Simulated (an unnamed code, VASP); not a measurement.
# AlZn2PS2: VASP beside the unnamed code, part 2 of 2

One calculation is typed for both programs; each brings its own data sets. How far apart do they land? The cell is generated by rule, not measured, and may not be a known phase. The cell is taken from a series of runs on this material, whose earlier steps may have relaxed, scaled, displaced or heated it; both programs get it as it stands.

VASP 6.6.1 and the unnamed code.

So far: The structure; the unnamed code: relaxation of cell and atoms, LDA; VASP: relaxation of cell and atoms, LDA.

**3. VASP: relaxation of cell and atoms, LDA (continued)**

Level of this step: LDA; plane waves and PAW (Al, P, S, Zn); invented cell (VASP).

Numbers of over 12 decimals in the logs are rounded to 6 here.

From OUTCAR (step 3):

```text
ion  position               nearest neighbor table
   1  0.996  0.004  0.008-   2 2.28   2 2.28   4 2.36   4 2.36
   2  0.416  0.084  0.168-   1 2.28   1 2.28   5 2.29   5 2.29
   3  0.748  0.752  0.503-   6 2.27   6 2.27   5 2.35   5 2.35
   4  0.084  0.416  0.832-   6 2.34   6 2.34   1 2.36   1 2.36
   5  0.336  0.664  0.329-   2 2.29   2 2.29   3 2.35   3 2.35
   6  0.670  0.330  0.660-   3 2.27   3 2.27   4 2.34   4 2.34

  LATTYP: Found a body centered orthorhombic cell.
 ALAT       =     3.7918219303
 B/A-ratio  =     1.0032444150
 C/A-ratio  =     4.1801667618

 Subroutine GETGRP returns: Found  4 space group operations
 (whereof  4 operations were pure point group operations)

The static configuration has the point symmetry C_2v.

 Found     46 irreducible k-points:

   k-points           NKPTS =     46   k-points in BZ     NKDIM =     46   number of bands    NBANDS=     28

   dimension x,y,z NGX =    28 NGY =   28 NGZ =   64
   dimension x,y,z NGXF=    56 NGYF=   56 NGZF=  128

   ENCUT  =  500.0 eV  36.75 Ry    6.06 a.u.   6.91  6.94 15.26*2*pi/ulx,y,z

   NELECT =      44.0000    total number of electrons

 k-points in reciprocal lattice and weights: Automatic mesh
   0.00000000  0.00000000  0.00000000       0.005
   0.16666667  0.00000000  0.00000000       0.019
   0.33333333  0.00000000  0.00000000       0.019
   0.50000000  0.00000000  0.00000000       0.009
   0.00000000  0.16666667 -0.00000000       0.019
   0.16666667  0.16666667  0.00000000       0.019
   0.33333333  0.16666667  0.00000000       0.037
   0.50000000  0.16666667  0.00000000       0.037
  -0.33333333  0.16666667 -0.00000000       0.037
[...]
0.00000000  0.33333333  0.33333333       0.009
   0.00000000  0.00000000  0.50000000       0.005

 average (electrostatic) potential at core
       1 -74.6636       2 -84.4622       3 -88.0639       4 -88.5999       5 -36.0732
       6 -36.6377

 E-fermi :   4.5764

 k-point     1 :       0.0000    0.0000    0.0000
  band No.  band energies     occupation
    ...
     18       1.5687      2.00000
     19       1.5886      2.00000
     20       3.2432      2.00000
     21       3.2644      2.00000
     22       3.7865      2.00000
     23       5.3120      0.00000
     24       6.0664      0.00000
     25       6.4068      0.00000
     26       7.0324      0.00000
     27       7.6128      0.00000
    ...

 k-point     2 :       0.1667    0.0000    0.0000
  band No.  band energies     occupation
    ...
     18       1.2587      2.00000
     19       1.7040      2.00000
     20       1.9411      2.00000
     21       2.9017      2.00000
     22       3.7746      2.00000
     23       5.8364      0.00000
     24       6.6414      0.00000
     25       7.3279      0.00000
     26       7.9204      0.00000
     27       8.4423      0.00000
    ...

 k-point     3 :       0.3333    0.0000    0.0000
  band No.  band energies     occupation
    ...
     18       0.4993      2.00000
     19       1.6080      2.00000
     20       1.9035      2.00000
     21       2.3649      2.00000
     22       3.7926      2.00000
     23       6.1093      0.00000
     24       6.8949      0.00000
     25       7.8808      0.00000
     26       8.8570      0.00000
     27       8.9967      0.00000
    ...

  Total       -0.0110408     -0.0110408     -0.0102618     -0.0005756     -0.0000000     -0.0000000
  in kB       -0.1544449     -0.1544449     -0.1435481     -0.0080515     -0.0000000     -0.0000000
  external PRESSURE =      -0.1508126 kB  Pullay stress =       0.0000000 kB

  energy-cutoff  :      500.00
  volume of cell :      114.53
      direct lattice vectors                 reciprocal lattice vectors
     2.683199647  2.683199647  0.000000000     0.186344688  0.186344688 -0.063058404
    -2.691703191  2.691703191 -0.000000000    -0.185755993  0.185755993  0.063058381
     2.687451920 -0.004251272  7.929160128    -0.000000000 -0.000000000  0.126116762

 POSITION                                       TOTAL-FORCE (eV/Angst)
 -----------------------------------------------------------------------------------
      2.68320      2.68320      0.05855        -0.000000     -0.000000     -0.001427
      1.34160      1.34160      1.33324         0.000000      0.000000      0.003815
      1.33735      4.02905      3.99355        -0.000000     -0.000000     -0.000000
      1.34160      1.34160      6.60414        -0.000000     -0.000000     -0.000822
     -0.00425      2.68745      2.60423        -0.000000     -0.000000     -0.004301
      2.68320      2.68320      5.22918         0.000000      0.000000      0.002734
 -----------------------------------------------------------------------------------
    total drift:                                0.000316      0.000032     -0.000810

  FREE ENERGIE OF THE ION-ELECTRON SYSTEM (eV)
  ---------------------------------------------------
  free  energy   TOTEN  =       -27.6372837971 eV

  energy  without entropy=      -27.6372837971  energy(sigma->0) =      -27.63728380

 reached required accuracy - stopping structural energy minimisation

 total charge
# of ion       s       p       d       tot
------------------------------------------
    1        0.406   0.382   0.000   0.789
    2        1.013   1.607   0.000   2.620
    3        1.314   2.430   0.000   3.744
    4        1.317   2.450   0.000   3.767
    5        0.580   0.559   9.778  10.917
    6        0.550   0.526   9.802  10.878
--------------------------------------------------
tot          5.181   7.955  19.580  32.715

[... 3 further parts left out ...]
```

The run keeps the 4 symmetry operations of its start, so it cannot find a distortion of lower symmetry.

**4. Side by side**

Known differences besides the potentials themselves: the cutoff is 420 eV in the unnamed code and 500 eV in VASP; VASP's log shows a relativistic correction to its local exchange, the unnamed code's none; the unnamed code adds a Pulay correction to the stress that steers its cell, VASP none. Total energies have different zeros and are not compared.

The two programs side by side:

| quantity | unnamed code | VASP | difference |
| --- | --- | --- | --- |
| volume (Å³) | 114.37 | 114.53 | -0.15 % |
| edge a after relaxation, in the typed setting (Å) | 3.793 | 3.795 | -0.04 % |
| edge b after relaxation, in the typed setting (Å) | 3.805 | 3.807 | -0.04 % |
| edge c after relaxation, in the typed setting (Å) | 8.367 | 8.372 | -0.06 % |

**5. Results**

| Item | Value |
| --- | --- |
| difference in volume (relaxation of cell and atoms, LDA) | -0.15 % |

**Reading.** The difference in volume is -0.15 % (relaxation of cell and atoms, LDA), within the 1.2 % picked in this series as the mark of a large difference, as far as the stopping tolerances let one tell. 2 further pairs of this series are not shown here. Such differences can come from data sets, numerical settings and the points named under the comparisons, not from the functional's error against experiment.

[Lines on the potential files, build, host, timing and source positions are cut from VASP's logs without a mark.]

[Logs are printed without paths, hosts, clocks, repeated set-up lines and the standing remarks that a program may print on its own settings, such as how far it seeks lower states.]

[Hosts, paths, dates, database ids (printed as entryN), source tags and the programs' standing remarks are cut or masked in the printed files.]

[VASP runs that did not converge can be left out without a line of their own.]
